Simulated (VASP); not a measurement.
Calculation: LDA (Ceperley-Alder, Perdew-Zunger), VASP's LDA PAW potentials (set 64) (plane waves; VASP).

A VASP calculation is set up with these files.

INCAR:
```
LMAXMIX = 4   # l cut-off of mixed one-centre charges
LASPH = T
LCHARG = F
ISIF = 2   # forces and stress, cell fixed
ALGO = Normal
PREC = Accurate
ENCUT = 210   # plane-wave cut-off (eV)
LWAVE = F
LREAL = F
NELM = 100   # most electronic steps
SYSTEM = NbSi2
EDIFF = 1E-6   # SCF stop (eV)
ISMEAR = -1   # Fermi-Dirac
SIGMA = 0.272   # width (eV)
```

KPOINTS:
```
Automatic mesh
0
Gamma
4 4 4
0 0 0
```

File POSCAR:
```
NbSi2
1
    4.8062100000     0.0000000000     0.0000000000
   -2.4031050000     4.1623000000     0.0000000000
    0.0000000000     0.0000000000     6.5863600000
Nb Si
3 6
Direct
 -0.0015530000   0.4965990000   0.1681940000
  0.5130220000   0.0074130000   0.5006760000
  0.4948450000   0.4957200000   0.8329620000
  0.8381230000   0.6800890000   0.5008530000
  0.1571920000   0.8407250000   0.8320460000
  0.3117790000   0.1652850000   0.1693620000
  0.1622770000   0.3153830000   0.4971870000
  0.8401970000   0.1589090000   0.8316490000
  0.6841190000   0.8398770000   0.1670720000
```

POTCAR, in this order: Nb_sv Si (LDA.64 set). Program: vasp_std.

Output

OSZICAR:
```
       N       E                     dE             d eps       ncg     rms          rms(c)
DAV:   1     0.274582428575E+03    0.27458E+03   -0.19835E+04  3128   0.847E+02
DAV:   2    -0.474534090146E+02   -0.32204E+03   -0.31256E+03  3469   0.325E+02
DAV:   3    -0.766242088611E+02   -0.29171E+02   -0.28716E+02  4600   0.708E+01
DAV:   4    -0.782230916091E+02   -0.15989E+01   -0.15908E+01  4072   0.173E+01
DAV:   5    -0.782802049802E+02   -0.57113E-01   -0.56746E-01  4200   0.323E+00    0.314E+01
DAV:   6    -0.752293602814E+02    0.30508E+01   -0.19104E+01  3832   0.201E+01    0.151E+01
DAV:   7    -0.750533046371E+02    0.17606E+00   -0.18726E+00  3768   0.525E+00    0.652E+00
DAV:   8    -0.750218611175E+02    0.31444E-01   -0.20493E-01  4200   0.268E+00    0.644E-01
DAV:   9    -0.750215050049E+02    0.35611E-03   -0.43056E-02  4224   0.110E+00    0.454E-01
DAV:  10    -0.750211116273E+02    0.39338E-03   -0.75818E-03  3928   0.605E-01    0.216E-01
DAV:  11    -0.750209103062E+02    0.20132E-03   -0.27135E-03  3736   0.324E-01    0.494E-02
DAV:  12    -0.750208941439E+02    0.16162E-04   -0.26853E-04  3920   0.948E-02    0.298E-02
DAV:  13    -0.750208940572E+02    0.86745E-07   -0.48149E-05  3824   0.369E-02    0.103E-02
DAV:  14    -0.750208957228E+02   -0.16656E-05   -0.23794E-05  2712   0.138E-02    0.259E-03
DAV:  15    -0.750208971210E+02   -0.13981E-05   -0.14372E-05  1872   0.655E-03    0.156E-03
DAV:  16    -0.750208980568E+02   -0.93581E-06   -0.92118E-06  1872   0.413E-03
   1 F= -.75020898E+02 E0= -.74697931E+02  d E =-.645934E+00
```

OUTCAR:
```
------------------------ aborting loop because EDIFF is reached ----------------------------------------
  FORCE on cell =-STRESS in cart. coord.  units (eV):
  Direction    XX          YY          ZZ          XY          YZ          ZX
  --------------------------------------------------------------------------------------
  Total      -24.0315575    -24.4661751    -22.6845476     -0.0790713      0.1804189      0.0685599
  in kB     -292.2206582   -297.5055523   -275.8411898     -0.9614975      2.1938703      0.8336796
  external PRESSURE =    -288.5224668 kB  Pullay stress =       0.0000000 kB
  volume of cell :      131.76
      direct lattice vectors                 reciprocal lattice vectors
     4.806210000  0.000000000  0.000000000     0.208064150  0.120125892  0.000000000
    -2.403105000  4.162300000  0.000000000     0.000000000  0.240251784  0.000000000
     0.000000000  0.000000000  6.586360000     0.000000000  0.000000000  0.151828931
 POSITION                                       TOTAL-FORCE (eV/Angst)
 -----------------------------------------------------------------------------------
      3.60537      2.06699      1.10779        -0.144341      0.242059     -0.159062
      2.44788      0.03086      3.29763        -0.729132     -0.400525     -0.216770
      1.18706      2.06334      5.48619         0.220691      0.280840      0.045667
      2.39387      2.83073      3.29880         0.246090     -0.064223     -0.013645
     -1.26485      3.49935      5.48015         0.207149     -0.122808      0.079368
      1.10128      0.68797      1.11548         0.600856     -0.266192     -0.110033
      0.02204      1.31272      3.27465        -0.048375      0.297659      0.259688
      3.65629      0.66143      5.47754        -0.084777      0.095137      0.242131
      1.26971      3.49582      1.10040        -0.268162     -0.061949     -0.127345
 -----------------------------------------------------------------------------------
    total drift:                                0.000044      0.000982     -0.000054
  FREE ENERGIE OF THE ION-ELECTRON SYSTEM (eV)
  ---------------------------------------------------
  free  energy   TOTEN  =       -75.0208980568 eV

  energy  without entropy=      -74.3749641020  energy(sigma->0) =      -74.69793108
```
(Selected blocks of OUTCAR.)

OUTCAR:
```
 val. band max:       11.3828862767   @ k =   0.0000   0.5000   0.0000

 cond. band min:      11.3989749358   @ k =   0.5000   0.0000   0.0000


 Fermi energy:        11.3916163669

 k-point     1 :       0.0000    0.0000    0.0000
  band No.  band energies     occupation
      1     -43.3499      2.00000
      2     -43.3161      2.00000
      3     -43.3078      2.00000
      4     -19.7068      2.00000
      5     -19.6995      2.00000
      6     -19.6876      2.00000
      7     -19.6587      2.00000
      8     -19.6514      2.00000
      9     -19.5406      2.00000
     10     -19.5144      2.00000
     11     -19.4944      2.00000
     12     -19.4868      2.00000
     13      -1.3110      2.00000
     14       1.7094      2.00000
     15       1.8290      2.00000
     16       5.1833      2.00000
     17       5.5268      2.00000
     18       5.6608      2.00000
     19       6.0221      2.00000
     20       6.0695      2.00000
     21       6.7848      2.00000
     22       7.7757      2.00000
     23       7.7980      2.00000
     24       8.2203      1.99998
     25       9.0390      1.99965
     26       9.0668      1.99961
     27       9.1429      1.99949
     28       9.1784      1.99942
     29       9.2294      1.99929
     30       9.4696      1.99829
     31       9.4730      1.99827
     32      10.3736      1.95371
     33      12.2401      0.08464
     34      14.4576      0.00003
     35      14.5784      0.00002
     36      14.7481      0.00001
     37      14.8239      0.00001

 k-point     2 :       0.2500    0.0000    0.0000
  band No.  band energies     occupation
      1     -43.3449      2.00000
      2     -43.3209      2.00000
      3     -43.3080      2.00000
      4     -19.7372      2.00000
      5     -19.7095      2.00000
      6     -19.6649      2.00000
      7     -19.6599      2.00000
      8     -19.6302      2.00000
      9     -19.5439      2.00000
     10     -19.5245      2.00000
     11     -19.5047      2.00000
...
```

At this cut-off the stress carries a Pulay error, which pulls relaxed volumes low.

The structure comes from a computed database's NbSi2 entry (hexagonal, space group 180 before the atoms were displaced). The cell was not relaxed at this level, atoms are displaced from their ideal sites. The k-mesh is coarse (spacing up to 0.38 per Å, 2π included), so the numbers may not be converged in it. The run is one of a series of settings (ENCUT = 210, GGA removed, ISMEAR = -1, KPOINTS 4×4×4 Γ-centred mesh, POTCAR Nb_sv Si (LDA.64 set) against the base run), some of them coarse on purpose. The electron count is odd and the run is not spin-polarised, which forces a metal.
